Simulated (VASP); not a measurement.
The system is HfIn2Se5.

```
Hf In Se
1.0
     5.14016    0.00000    0.00000
     0.00000    5.14016    0.00000
     0.00000    0.00000    7.13529
Hf In Se
1 2 5
Direct
  0.50000 0.50000 0.50000
  0.50000 0.50000 0.00000
  0.00000 0.00000 0.50000
  0.50000 0.00000 0.25000
  0.00000 0.50000 0.25000
  0.50000 0.00000 0.75000
  0.00000 0.50000 0.75000
  0.00000 0.00000 0.00000
```

The cell was built by a generator and needn't be a form met in nature.

| Quantity | Value |
| --- | --- |
| Program | VASP 6.6.1 |
| Task | relaxation of cell and atoms |
| Functional | PBE |
| Potentials or basis | VASP PAW PBE potentials, release 64 (Hf_pv, In_d, Se) |
| Cutoff | 520 eV |
| k mesh | 3 × 3 × 2 |
| Occupations | gaussian, width 0.15 eV |
| Spin | no spin polarisation |

At the start: pressure -4.9 GPa; volume 23.57 Å³/atom.

Problem. How do energy, volume and symmetry change on relaxing?

Solution. Over 14 steps the energy falls by 123.3 meV/atom and the volume is 22.55 Å³/atom (-4.3 %); space group P4/mmm (No. 123, to 0.05 Å).

Step by step:
```
step  energy change (eV)  largest force (eV/Å)  pressure (GPa)  volume (Å³)
   1              0.0000                1.2145           -4.90       188.52
   2             -0.5100                0.8795            1.77       169.54
   3             -0.5107                0.8687            1.67       169.15
   4             -0.6981                0.5029            1.46       170.95
   5             -0.8561                0.1225            1.34       173.74
   6             -0.8269                0.8059            2.26       179.25
   7             -0.9151                0.1579            1.60       175.90
   8             -0.9642                0.1986           -1.97       185.46
   9             -0.9772                0.0894           -1.01       182.28
  10             -0.9760                0.0535           -0.51       181.42
  11             -0.9766                0.0635           -0.44       181.67
  12             -0.9770                0.0750           -0.52       181.98
  13             -0.9771                0.0789           -0.53       182.13
  14             -0.9865                0.0698            0.14       180.43
```

Final structure:
```
Hf In Se
1.0
     4.88472    0.00000    0.00000
     0.00000    4.88472    0.00000
     0.00000    0.00000    7.56178
Hf In Se
1 2 5
Cartesian
  2.4424 2.4424 3.7809
  2.4424 2.4424 0.0000
  0.0000 4.8847 3.7809
  2.4424 0.0000 2.1917
  0.0000 2.4424 2.1917
  2.4424 0.0000 5.3701
  0.0000 2.4424 5.3701
  0.0000 4.8847 0.0000
```

Caveat: the k mesh is coarse (spacing up to 0.44 Å⁻¹), so the values aren't converged; the relaxation stopped at a loose force limit of 0.08 eV/Å, so its end isn't a converged minimum.

The PBE cell relaxation behind this (8 atoms in its input) needed 5 min of wall time on one MPI rank of Intel Xeon Platinum 8259CL (Skylake/Cascade Lake). The command was `mpirun -np 1 vasp_std > vasp.out`. The host was shared with other jobs, which can slow a run.
